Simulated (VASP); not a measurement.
OSZICAR of a VASP run on CuAu (L1_0):

### OSZICAR
```
       N       E                     dE             d eps       ncg     rms          rms(c)
DAV:   1     0.128472273202E+03    0.12847E+03   -0.10831E+04  9089   0.190E+03
DAV:   2    -0.304469336560E+01   -0.13152E+03   -0.12506E+03  9122   0.319E+02
DAV:   3    -0.785996704714E+01   -0.48153E+01   -0.47202E+01 10904   0.712E+01
DAV:   4    -0.791351577942E+01   -0.53549E-01   -0.53525E-01 10177   0.656E+00
DAV:   5    -0.791511729664E+01   -0.16015E-02   -0.16015E-02 13161   0.125E+00    0.958E+00
DAV:   6    -0.751059871762E+01    0.40452E+00   -0.93528E+00  9049   0.859E+01    0.546E+00
DAV:   7    -0.701783017535E+01    0.49277E+00   -0.30143E+00 11006   0.901E+01    0.456E+00
DAV:   8    -0.699398928413E+01    0.23841E-01   -0.18875E-01 12767   0.938E+00    0.238E+00
DAV:   9    -0.698847491625E+01    0.55144E-02   -0.14804E-02 13712   0.302E+00    0.112E-01
DAV:  10    -0.698818309996E+01    0.29182E-03   -0.22576E-03 12808   0.729E-01    0.656E-02
DAV:  11    -0.698819549221E+01   -0.12392E-04   -0.12943E-04 12072   0.348E-01    0.394E-02
DAV:  12    -0.698818528757E+01    0.10205E-04   -0.39778E-05 11368   0.215E-01    0.324E-03
DAV:  13    -0.698818515679E+01    0.13078E-06   -0.15875E-06 13547   0.230E-02    0.118E-03
DAV:  14    -0.698818518959E+01   -0.32795E-07   -0.39291E-08  6258   0.468E-03
   1 F= -.69881852E+01 E0= -.69881727E+01  d E =-.698819E+01
```

**Question.** Which electronic solver shows in the log?

**Answer.** It is blocked Davidson (ALGO = Normal, or the opening steps of other solvers). The INCAR had ALGO = Normal.

**Question.** Can the final energy be trusted as converged?

**Answer.** The run converged. It stopped with EDIFF = 1E-7, NELM = 100, NSW = 30 and EDIFFG = -0.01 after 1 ionic step (PBE GGA, plane waves, VASP's PBE PAW potentials (set 64)).

The compound is CuAu in the L1_0 structure. This cell was strained or had an atom moved on purpose.
